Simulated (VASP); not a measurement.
All values below come from PBEsol GGA, VASP's PBE PAW potentials (set 64) (plane waves; VASP).

A VASP calculation is set up with these files.

KPOINTS:
```
k-points along high-symmetry lines
15
Line-mode
Reciprocal
  0.000000   0.000000   0.000000 ! GAMMA
  0.500000   0.000000   0.500000 ! X

  0.500000   0.000000   0.500000 ! X
  0.625000   0.250000   0.625000 ! U

  0.375000   0.375000   0.750000 ! K
  0.000000   0.000000   0.000000 ! GAMMA

  0.000000   0.000000   0.000000 ! GAMMA
  0.500000   0.500000   0.500000 ! L

  0.500000   0.500000   0.500000 ! L
  0.500000   0.250000   0.750000 ! W

  0.500000   0.250000   0.750000 ! W
  0.500000   0.000000   0.500000 ! X
```

### POSCAR
```
PdC
2.1839570
  0.0000000000   0.9999999371   0.9999999371
  0.9999999371   0.0000000000   0.9999999371
  0.9999999371   0.9999999371   0.0000000000
Pd C
1 1
Cartesian
  0.0000000000   0.0000000000   0.0000000000
  0.9999999371   0.9999999371   0.9999999371
```

### INCAR
```
SYSTEM = PdC
PREC = Accurate
ENCUT = 520
EDIFF = 1E-7
NELM = 100
ALGO = Normal
LREAL = .FALSE.
LASPH = .TRUE.
ISMEAR = 0
SIGMA = 0.05
GGA = PS
LMAXMIX = 4
LWAVE = .FALSE.
LCHARG = .FALSE.
LORBIT = 11
ICHARG = 11
```

POTCAR, in this order: Pd C (PBE.64 set). Program: vasp_std. Read from the step before: CHGCAR.

The resulting files:

### OUTCAR
```
 ion  position               nearest neighbor table
   1  0.000  0.000  0.000-   2 2.18   2 2.18   2 2.18   2 2.18   2 2.18   2 2.18
   2  0.500  0.500  0.500-   1 2.18   1 2.18   1 2.18   1 2.18   1 2.18   1 2.18
  LATTYP: Found a face centered cubic cell.
 ALAT       =     4.3679137254
 Subroutine PRICEL returns:
 Original cell was already a primitive cell.
 Subroutine GETGRP returns: Found 48 space group operations
The static configuration has the point symmetry O_h .
The dynamic configuration has the point symmetry O_h .
 Subroutine INISYM returns: Found 48 space group operations
   k-points           NKPTS =     90   k-points in BZ     NKDIM =     90   number of bands    NBANDS=     11
   number of dos      NEDOS =    301   number of ions     NIONS =      2
   total plane-waves  NPLWV =  13824
   dimension x,y,z NGX =    24 NGY =   24 NGZ =   24
   dimension x,y,z NGXF=    48 NGYF=   48 NGZF=   48
   ions per type =               1   1
   PREC   = accura    normal or accurate (medium, high low for compatibility)
   ISTART =      0    job   : 0-new  1-cont  2-samecut
   ICHARG =     11    charge: 1-file 2-atom 10-const
   ISPIN  =      1    spin polarized calculation?
   LNONCOLLINEAR =      F non collinear calculations
   LSORBIT =      F    spin-orbit coupling
   INIWAV =      1    electr: 0-lowe 1-rand  2-diag
   ENCUT  =  520.0 eV  38.22 Ry    6.18 a.u.   5.74  5.74  5.74*2*pi/ulx,y,z
   NELM   =    100;   NELMIN=  2; NELMDL= -5     # of ELM steps
   EDIFF  = 0.1E-06   stopping-criterion for ELM
   LREAL  =      F    real-space projection
   NLSPLINE    = F    spline interpolate recip. space projectors
   LMAXMIX     =    4 max onsite mixed and CHGCAR
   VOSKOWN=      0    Vosko Wilk Nusair interpolation
   EDIFFG = 0.1E-05   stopping-criterion for IOM
   NSW    =      0    number of steps for IOM
   NBLOCK =      1;   KBLOCK =      1    inner block; outer block
   IBRION =     -1    ionic relax: 0-MD 1-quasi-New 2-CG
   NFREE  =      0    steps in history (QN), initial steepest desc. (CG)
   ISIF   =      2    stress and relaxation
   ISYM   =      2    0-nonsym 1-usesym 2-fastsym
   TEIN   =    0.0    initial temperature
   TEBEG  =    0.0;   TEEND  =   0.0 temperature during run
   SMASS  =  -3.00    Nose mass-parameter (am)
   PSTRESS=    0.0 pullay stress
   NELECT =      14.0000    total number of electrons
   EFERMI =   0.00;   METHOD = LEGACY
   ISMEAR =     0;   SIGMA  =   0.05  broadening in eV -4-tet -1-fermi 0-gaus
   IALGO  =     38    algorithm
   LDIAG  =      T    sub-space diagonalisation (order eigenvalues)
   IMIX   =      4    mixing-type and parameters
     AMIX     =   0.40;   BMIX     =  1.00
     AMIX_MAG =   1.60;   BMIX_MAG =  1.00
     AMIN     =   0.10
   GGA     = PS    functional components
   VOSKOWN =     0    Vosko Wilk Nusair interpolation
   LHFCALC =     F    Hartree Fock is set to
   LHFONE  =     F    Hartree Fock one center treatment
   AEXX    =    0.0000 exact exchange contribution
   IVDW    =     0    specifies the selected vdW correction
   LEPSILON=     F    determine dielectric tensor
   LRPA    =     F    only Hartree local field effects (RPA)
  energy-cutoff  :      520.00
  volume of cell :       20.83
      direct lattice vectors                 reciprocal lattice vectors
     0.000000000  2.183956863  2.183956863    -0.228942251  0.228942251  0.228942251
     2.183956863  0.000000000  2.183956863     0.228942251 -0.228942251  0.228942251
     2.183956863  2.183956863  0.000000000     0.228942251  0.228942251 -0.228942251
 k-point     1 :   0.0000 0.0000 0.0000  plane waves:     537
 k-point     2 :   0.0357 0.0000 0.0357  plane waves:     537
 k-point     3 :   0.0714 0.0000 0.0714  plane waves:     544
 k-point     4 :   0.1071 0.0000 0.1071  plane waves:     556
 k-point     5 :   0.1429 0.0000 0.1429  plane waves:     564
 k-point     6 :   0.1786 0.0000 0.1786  plane waves:     564
 k-point     7 :   0.2143 0.0000 0.2143  plane waves:     568
 k-point     8 :   0.2500 0.0000 0.2500  plane waves:     560
 k-point     9 :   0.2857 0.0000 0.2857  plane waves:     564
 k-point    10 :   0.3214 0.0000 0.3214  plane waves:     568
...
```

### OSZICAR
```
       N       E                     dE             d eps       ncg     rms          rms(c)
DAV:   1     0.610760989773E+02    0.61076E+02   -0.71648E+03  1980   0.120E+03
DAV:   2    -0.973756334810E+01   -0.70814E+02   -0.67077E+02  2213   0.238E+02
DAV:   3    -0.113634545397E+02   -0.16259E+01   -0.15919E+01  2238   0.370E+01
DAV:   4    -0.113773600731E+02   -0.13906E-01   -0.13902E-01  2230   0.376E+00
DAV:   5    -0.113775941970E+02   -0.23412E-03   -0.23412E-03  2328   0.472E-01
DAV:   6    -0.113775999853E+02   -0.57883E-05   -0.57870E-05  2292   0.739E-02
DAV:   7    -0.113776001443E+02   -0.15904E-06   -0.16010E-06  2308   0.119E-02
DAV:   8    -0.113776001483E+02   -0.40342E-08   -0.41950E-08  1739   0.194E-03
   1 F= -.11377600E+02 E0= -.11376945E+02  d E =-.131116E-02
```

OUTCAR:
```
 val. band max:       10.1865119680   @ k =   0.5000   0.1964   0.6964

 cond. band min:      10.2190891887   @ k =   0.2946   0.2946   0.5893



 k-point     1 :       0.0000    0.0000    0.0000
  band No.  band energies     occupation
      1      -3.7182      2.00000
      2       6.0287      2.00000
      3       6.0287      2.00000
      4       6.0287      2.00000
      5       6.4958      2.00000
      6       6.4958      2.00000
      7      10.6464      0.00000
      8      10.6464      0.00000
      9      10.6464      0.00000
     10      18.4815      0.00000
     11      23.6871      0.00000

 k-point     2 :       0.0357    0.0000    0.0357
  band No.  band energies     occupation
      1      -3.6819      2.00000
      2       6.0079      2.00000
      3       6.0293      2.00000
      4       6.0293      2.00000
      5       6.3595      2.00000
      6       6.5046      2.00000
      7      10.6649      0.00000
      8      10.6649      0.00000
      9      10.7606      0.00000
     10      18.5637      0.00000
     11      23.6852      0.00000

 k-point     3 :       0.0714    0.0000    0.0714
  band No.  band energies     occupation
      1      -3.5745      2.00000
      2       5.9471      2.00000
      3       6.0031      2.00000
      4       6.0330      2.00000
      5       6.0330      2.00000
      6       6.5305      2.00000
      7      10.7152      0.00000
      8      10.7152      0.00000
      9      11.0519      0.00000
     10      18.8052      0.00000
     11      23.6805      0.00000

 k-point     4 :       0.1071    0.0000    0.1071
  band No.  band energies     occupation
      1      -3.4010      2.00000
      2       5.5294      2.00000
      3       5.8506      2.00000
      4       6.0456      2.00000
      5       6.0456      2.00000
      6       6.5725      2.00000
      7      10.7825      0.00000
      8      10.7825      0.00000
      9      11.4228      0.00000
     10      19.1882      0.00000
...
```

The density is held fixed in this step, so its total energy and stress have no physical meaning. PdC is a metal here: bands 7 and 8 cross the Fermi level between GAMMA and X. The "val. band max" and "cond. band min" in the log are only the highest filled and lowest empty levels among the k-points of the path, not the edges of a gap.

The structure was generated: PdC was put into the rock salt type (Fm-3m), which need not be its known phase. It was relaxed first, which changed the volume by -17 %.
